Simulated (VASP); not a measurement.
# KLiH2 (CuAu-ordered zincblende type (invented)) (P-4m2) in VASP: single point with HSE06

Aim: the single point of KLiH2 (CuAu-ordered zincblende type (invented)) with HSE06.

Program: VASP 6.6.1. These are calculated values, not measurements. Logs are shortened: lines on timing, memory, paths and dates and some standing lists are left out, and cuts for length are marked.

## 1. The cell of the first run

Symmetry: P-4m2, No. 115, tetragonal system. The conventional cell has a = 4.077 Å, b = 4.077 Å, c = 3.753 Å, α = 90.00°, β = 90.00°, γ = 90.00°. Li (site symmetry -4m2) has 4 H at 2.05 Å within 2.7 Å. Within 3.5 Å of K (site symmetry -4m2) lie 8 H at 2.63 to 2.92 Å and 8 Li at 3.44 Å. Within 2.7 Å of H (site symmetry 2mm) lie 2 Li at 2.05 Å and 2 K at 2.63 Å.

## 2. Single point, HSE06

POSCAR reads:

```
KLiH2
1.0
    4.0773950541      0.0000000000      0.0000000000
    0.0000000000      4.0773950541      0.0000000000
    0.0000000000      0.0000000000      3.7528448754
Li K H
1 1 2
Direct
    0.0000000000      0.0000000000      0.0000000000
    0.5000000000      0.5000000000      0.5000000000
    0.0000000000      0.5000000000      0.0576953508
    0.5000000000      0.0000000000      0.9423046492
```

INCAR.step1 reads:

```
SYSTEM = KLiH2
PREC     = Accurate       ! precision mode
ENCUT    = 520            ! plane-wave cutoff, eV
EDIFF    = 1E-5           ! SCF threshold, eV
ISMEAR   = 0              ! smearing method
SIGMA    = 0.01           ! smearing width, eV
LREAL    = .FALSE.        ! projectors in reciprocal space
LASPH    = .TRUE.         ! aspherical terms in the spheres
NELM     = 60             ! most SCF steps
ALGO     = Normal         ! electronic algorithm
ISIF     = 2              ! what is computed and relaxed
LWAVE    = .TRUE.         ! write WAVECAR
LCHARG   = .FALSE.        ! write CHGCAR
GGA      = PE             ! functional
NBANDS   = 15             ! bands
LUSENCCL = .FALSE.
```

INCAR.step2 reads:

```
SYSTEM = KLiH2
PREC     = Accurate       ! precision mode
ENCUT    = 520            ! plane-wave cutoff, eV
EDIFF    = 1E-7           ! SCF threshold, eV
ISMEAR   = 0              ! smearing method
SIGMA    = 0.01           ! smearing width, eV
LREAL    = .FALSE.        ! projectors in reciprocal space
LASPH    = .TRUE.         ! aspherical terms in the spheres
NELM     = 60             ! most SCF steps
ALGO     = Normal         ! electronic algorithm
ISIF     = 2              ! what is computed and relaxed
LWAVE    = .FALSE.        ! write WAVECAR
LCHARG   = .FALSE.        ! write CHGCAR
GGA      = PE             ! functional
LHFCALC  = .TRUE.         ! exact exchange
HFSCREEN = 0.2079         ! screening, 1/A
PRECFOCK = Normal       
ISTART   = 1            
NBANDS   = 15             ! bands
LUSENCCL = .FALSE.
```

KPOINTS reads:

```
regular mesh
0
G
  4 4 4
  0 0 0
```

Potentials or basis: VASP PAW PBE potentials, release 64 (Li_sv, K_sv, H).

On the command line:

```
> cat potpaw_PBE.64/Li_sv/POTCAR potpaw_PBE.64/K_sv/POTCAR potpaw_PBE.64/H/POTCAR > POTCAR
> cp INCAR.step1 INCAR
> mpirun -np 1 vasp_std > vasp.out
> cp INCAR.step2 INCAR
> mpirun -np 1 vasp_std > vasp.out
```

OUTCAR:

```text
SYSTEM = KLiH2
   PREC = Accurate
   ENCUT = 520
   EDIFF = 1E-7
   ISMEAR = 0
   LREAL = .FALSE.
   LASPH = .TRUE.
   NELM = 60
   ISIF = 2
   GGA = PE
   LHFCALC = .TRUE.
   HFSCREEN = 0.2079
   PRECFOCK = Normal
   ISTART = 1

 ion  position               nearest neighbor table
   1  0.000  0.000  0.000-
   2  0.500  0.500  0.500-
   3  0.000  0.500  0.058-
   4  0.500  0.000  0.942-

  LATTYP: Found a simple tetragonal cell.
 ALAT       =     4.0773950541
 C/A-ratio  =     0.9204025672

  Lattice vectors:

 A1 = (   4.0773950541,   0.0000000000,   0.0000000000)
 A2 = (   0.0000000000,   4.0773950541,   0.0000000000)
 A3 = (   0.0000000000,   0.0000000000,   3.7528448754)

Analysis of symmetry for initial positions (statically):
=====================================================================
 Subroutine PRICEL returns:
 Original cell was already a primitive cell.

 Routine SETGRP: Setting up the symmetry group for a
 simple tetragonal supercell.

 Subroutine GETGRP returns: Found  8 space group operations
 (whereof  8 operations were pure point group operations)
 out of a pool of 16 trial point group operations.

The static configuration has the point symmetry D_2d.

Analysis of symmetry for dynamics (positions and initial velocities):
=====================================================================
 Subroutine PRICEL returns:
 Original cell was already a primitive cell.

 Routine SETGRP: Setting up the symmetry group for a
 simple tetragonal supercell.

 Subroutine GETGRP returns: Found  8 space group operations
 (whereof  8 operations were pure point group operations)
 out of a pool of 16 trial point group operations.

The dynamic configuration has the point symmetry D_2d.

 Subroutine INISYM returns: Found  8 space group operations
 (whereof  8 operations are pure point group operations),
 and found     1 'primitive' translations

----------------------------------------------------------------------------------------

                                     Primitive cell

  volume of cell :      62.3916

  direct lattice vectors                    reciprocal lattice vectors
     4.077395054  0.000000000  0.000000000     0.245254626  0.000000000  0.000000000
     0.000000000  4.077395054  0.000000000     0.000000000  0.245254626  0.000000000
     0.000000000  0.000000000  3.752844875     0.000000000  0.000000000  0.266464518

  length of vectors
     4.077395054  4.077395054  3.752844875     0.245254626  0.245254626  0.266464518

  position of ions in fractional coordinates (direct lattice)
     0.000000000  0.000000000  0.000000000
     0.500000000  0.500000000  0.500000000
     0.000000000  0.500000000  0.057695351
     0.500000000  0.000000000  0.942304649

  ion indices of the primitive-cell ions
   primitive index   ion index
                 1           1
                 2           2
                 3           3
                 4           4

----------------------------------------------------------------------------------------

 KPOINTS: regular mesh

Automatic generation of k-mesh.
 Grid dimensions read from file:
 generate k-points for:    4    4    4

 Generating k-lattice:

  Cartesian coordinates                     Fractional coordinates (reciprocal lattice)
     0.061313657  0.000000000  0.000000000     0.250000000  0.000000000  0.000000000
     0.000000000  0.061313657  0.000000000     0.000000000  0.250000000  0.000000000
     0.000000000  0.000000000  0.066616129     0.000000000  0.000000000  0.250000000

  Length of vectors
     0.061313657  0.061313657  0.066616129

  Shift w.r.t. Gamma in fractional coordinates (k-lattice)
     0.000000000  0.000000000  0.000000000

 Subroutine IBZKPT returns following result:
 ===========================================

 Found     18 irreducible k-points:

 Following reciprocal coordinates:
            Coordinates               Weight
  0.000000  0.000000  0.000000      1.000000
  0.250000  0.000000  0.000000      4.000000
  0.500000  0.000000  0.000000      2.000000
  0.250000  0.250000  0.000000      4.000000
  0.500000  0.250000  0.000000      4.000000
  0.500000  0.500000  0.000000      1.000000
[... 10 lines left out ...]
  0.500000  0.250000  0.500000      4.000000
  0.500000  0.500000  0.500000      1.000000
   k-points           NKPTS =     18   k-points in BZ     NKDIM =     64   number of bands    NBANDS=     15
   number of dos      NEDOS =    301   number of ions     NIONS =      4
   total plane-waves  NPLWV =  25200
   dimension x,y,z NGX =    30 NGY =   30 NGZ =   28
   dimension x,y,z NGXF=    60 NGYF=   60 NGZF=   56
   ions per type =               1   1   2
   NGX,Y,Z   is equivalent  to a cutoff of  12.23, 12.23, 12.40 a.u.
   NGXF,Y,Z  is equivalent  to a cutoff of  24.46, 24.46, 24.81 a.u.
 SYSTEM =  KLiH2
   PREC   = accura    normal or accurate (medium, high low for compatibility)
   ISTART =      1    job   : 0-new  1-cont  2-samecut
   ICHARG =      0    charge: 1-file 2-atom 10-const
   ISPIN  =      1    spin polarized calculation?
   LNONCOLLINEAR =      F non collinear calculations
   LSORBIT =      F    spin-orbit coupling
   LASPH  =      T    aspherical Exc in radial PAW
   ENCUT  =  520.0 eV  38.22 Ry    6.18 a.u.   7.58  7.58  6.98*2*pi/ulx,y,z
   NELM   =     60;   NELMIN=  2; NELMDL=  0     # of ELM steps
   EDIFF  = 0.1E-06   stopping-criterion for ELM
   LREAL  =      F    real-space projection
   EDIFFG = 0.1E-05   stopping-criterion for IOM
   NSW    =      0    number of steps for IOM
   IBRION =     -1    ionic relax: 0-MD 1-quasi-New 2-CG
   NFREE  =      0    steps in history (QN), initial steepest desc. (CG)
   ISIF   =      2    stress and relaxation
   ISYM   =      3    0-nonsym 1-usesym 2-fastsym
   POTIM  = 0.5000    time-step for ionic-motion
   TEBEG  =    0.0;   TEEND  =   0.0 temperature during run
   PSTRESS=    0.0 pullay stress
   NELECT =      14.0000    total number of electrons
   NUPDOWN=      -1.0000    fix difference up-down
   EMIN   =  10.00;   EMAX   =-10.00  energy-range for DOS
   EFERMI =   0.00;   METHOD = LEGACY
   ISMEAR =     0;   SIGMA  =   0.01  broadening in eV -4-tet -1-fermi 0-gaus
   EFERMI_NEDOS =   21; number of points for ismear=-14 and -15
   IALGO  =     38    algorithm
   IMIX   =      1    mixing-type and parameters
     AMIX     =   0.40;   BMIX     =  1.00
     AMIX_MAG =   1.60;   BMIX_MAG =  1.00
  volume/ion in A,a.u.               =      15.60       105.26
  Fermi-wavevector in a.u.,A,eV,Ry     =   0.994815  1.879927 13.465086  0.989656
  Thomas-Fermi vector in A             =   2.126792
   LORBIT       =      0    0 simple, 1 ext, 2 COOP (PROOUT), +10 PAW based schemes
   GGA     = PE    functional components
   LHFCALC =     T    Hartree Fock is set to
   PRECFOCK=normal    Normal, Fast or Accurate (Low or Medium for compatibility)
   ENCUT4O =  -1.0   cutoff for four orbital integrals eV
   NKREDX  =     1    reduce k-point grid by
   NKREDY  =     1    reduce k-point grid by
   NKREDZ  =     1    reduce k-point grid by
   AEXX    =    0.2500 exact exchange contribution
   HFSCREEN=    0.2079 screening length (either q_TF or 0.3 A-1)
   HFSCREENC=   0.2079 screening length for correlation (either q_TF or 0.3 A-1)
   ENCUTFOCK=  -1.0 apply spherical cutoff to Coloumb kernel
   IVDW    =     0    specifies the selected vdW correction
   LEPSILON=     F    determine dielectric tensor
   LRPA    =     F    only Hartree local field effects (RPA)
 non-spin polarized calculation
 Gauss-broadening in eV      SIGMA  =   0.01
  energy-cutoff  :      520.00
  volume of cell :       62.39
 maximum number of plane-waves:      1704
  NGX = 24; NGY = 24; NGZ = 24

 number of electron      14.0000000 magnetization

 Free energy of the ion-electron system (eV)
  ---------------------------------------------------
  ext. energy  EPLUGINS =         0.00000000
  ---------------------------------------------------
  free energy    TOTEN  =       -11.70041142 eV

  energy without entropy =      -11.70041142  energy(sigma->0) =      -11.70041142

 E-fermi :  -0.8329     XC(G=0):  -6.3140

 val. band max:       -0.9149475124   @ k =   0.0000   0.0000   0.5000
 cond. band min:       1.3946706607   @ k =   0.0000   0.0000   0.5000
 fundamental gap:      2.3096181731
 Fermi energy:        -0.8329168865

 k-point     1 :       0.0000    0.0000    0.0000
  band No.  band energies     occupation
      1     -49.6568      2.00000
      2     -32.8669      2.00000
      3     -15.0128      2.00000
      4     -15.0128      2.00000
      5     -14.8219      2.00000
      6      -5.2413      2.00000
      7      -1.2721      2.00000
      8       4.5827      0.00000
      9       5.8161      0.00000
     10       5.8161      0.00000
     11       7.2718      0.00000
     12       9.1814      0.00000
     13       9.1982      0.00000
     14       9.4191      0.00000
     15       9.8100      0.00000

 k-point     2 :       0.2500    0.0000    0.0000
  band No.  band energies     occupation
      1     -49.6565      2.00000
      2     -32.8616      2.00000
      3     -15.1201      2.00000
      4     -15.0046      2.00000
      5     -14.8135      2.00000
      6      -4.7286      2.00000
      7      -1.9239      2.00000
      8       4.5425      0.00000
      9       5.5697      0.00000
     10       6.6996      0.00000
     11       7.2968      0.00000
     12       7.9401      0.00000
     13       9.2506      0.00000
     14       9.5679      0.00000
     15       9.9580      0.00000

 k-point     3 :       0.5000    0.0000    0.0000
  band No.  band energies     occupation
      1     -49.6561      2.00000
      2     -32.8562      2.00000
      3     -15.2237      2.00000
      4     -14.9965      2.00000
      5     -14.8052      2.00000
      6      -3.7542      2.00000
      7      -3.0349      2.00000
      8       5.2164      0.00000
      9       5.3375      0.00000
     10       5.9860      0.00000
     11       6.8124      0.00000
     12       8.4807      0.00000
     13      10.0468      0.00000
     14      10.1350      0.00000
     15      10.4636      0.00000
[... 235 lines left out ...]
 k-point    17 :       0.5000    0.2500    0.5000
  band No.  band energies     occupation
      1     -49.6553      2.00000
      2     -32.8266      2.00000
      3     -15.1278      2.00000
      4     -15.1127      2.00000
      5     -15.0397      2.00000
      6      -2.9303      2.00000
      7      -2.7704      2.00000
      8       2.8222      0.00000
      9       4.8701      0.00000
     10       6.2381      0.00000
     11       6.8674      0.00000
     12       6.8927      0.00000
     13      10.5939      0.00000
     14      10.6706      0.00000
     15      10.8862      0.00000

 k-point    18 :       0.5000    0.5000    0.5000
  band No.  band energies     occupation
      1     -49.6549      2.00000
      2     -32.8220      2.00000
      3     -15.1164      2.00000
      4     -15.1164      2.00000
      5     -15.0843      2.00000
      6      -2.9187      2.00000
      7      -2.9187      2.00000
      8       2.8605      0.00000
      9       5.6030      0.00000
     10       6.2545      0.00000
     11       6.2545      0.00000
     12       6.7284      0.00000
     13      10.7019      0.00000
     14      10.7235      0.00000
     15      11.1494      0.00000

------------------------ aborting loop because EDIFF is reached ----------------------------------------

  FORCE on cell =-STRESS in cart. coord.  units (eV):
  Direction    XX          YY          ZZ          XY          YZ          ZX
  --------------------------------------------------------------------------------------
  -------------------------------------------------------------------------------------
  Total        0.1791231      0.1791231      0.2822788      0.0000000      0.0000000      0.0000000
  in kB        4.5997693      4.5997693      7.2487418      0.0000000      0.0000000      0.0000000
  external PRESSURE =       5.4827601 kB  Pullay stress =       0.0000000 kB

 VOLUME and BASIS-vectors are now :
 -----------------------------------------------------------------------------
  energy-cutoff  :      520.00
  volume of cell :       62.39
      direct lattice vectors                 reciprocal lattice vectors
     4.077395054  0.000000000  0.000000000     0.245254626  0.000000000  0.000000000
     0.000000000  4.077395054  0.000000000     0.000000000  0.245254626  0.000000000
     0.000000000  0.000000000  3.752844875     0.000000000  0.000000000  0.266464518

 POSITION                                       TOTAL-FORCE (eV/Angst)
 -----------------------------------------------------------------------------------
      0.00000      0.00000      0.00000        -0.000000     -0.000000      0.000000
      2.03870      2.03870      1.87642        -0.000000      0.000000      0.000000
      0.00000      2.03870      0.21652         0.000000     -0.000000     -0.024650
      2.03870      0.00000      3.53632        -0.000000     -0.000000      0.024650
 -----------------------------------------------------------------------------------
    total drift:                                0.000002     -0.000002      0.000000

  FREE ENERGIE OF THE ION-ELECTRON SYSTEM (eV)
  ---------------------------------------------------
  free  energy   TOTEN  =       -11.7004114151 eV

  energy  without entropy=      -11.7004114151  energy(sigma->0) =      -11.70041142
```

Wall time 17 min (1 × NVIDIA H100 80GB with 1 thread of AMD EPYC 7R13 (Zen 3), shared host); peak memory 1.2 GiB.

Results:

```
Free energy            : -11.7004 eV
Largest force          : 0.025 eV/Å
Band gap on the k mesh : 2.31 eV
```

Forces in eV/Å, atoms in the order of the input:
```
Li   0.000  0.000  0.000
K    0.000  0.000  0.000
H    0.000  0.000 -0.025
H    0.000  0.000  0.025
```

Levels at points of the mesh, in eV from the valence-band top:
| k point | band 5 | band 6 | band 7 | band 8 | band 9 | band 10 |
| --- | --- | --- | --- | --- | --- | --- |
| (0.00, 0.00, 0.00) | -13.91 | -4.33 | -0.36 | 5.50 | 6.73 | 6.73 |
| (0.50, 0.00, 0.00) | -13.89 | -2.84 | -2.12 | 6.13 | 6.25 | 6.90 |
| (0.50, 0.50, 0.00) | -13.87 | -1.91 | -1.91 | 2.73 | 4.92 | 8.74 |
| (0.00, 0.00, 0.50) | -14.06 | -2.80 | 0.00 | 2.31 | 6.23 | 6.23 |
| (0.50, 0.00, 0.50) | -14.05 | -2.03 | -1.71 | 3.69 | 4.89 | 8.02 |
| (0.50, 0.50, 0.50) | -14.17 | -2.00 | -2.00 | 3.78 | 6.52 | 7.17 |

Caveat: the cutoff is under 1.25 times the usual one of these potentials, so pressure, stress and relaxed cells hold a basis-set (Pulay) error; the PAW data sets were made with another functional, which shifts forces and pressure a little. A k mesh can miss the band edges.
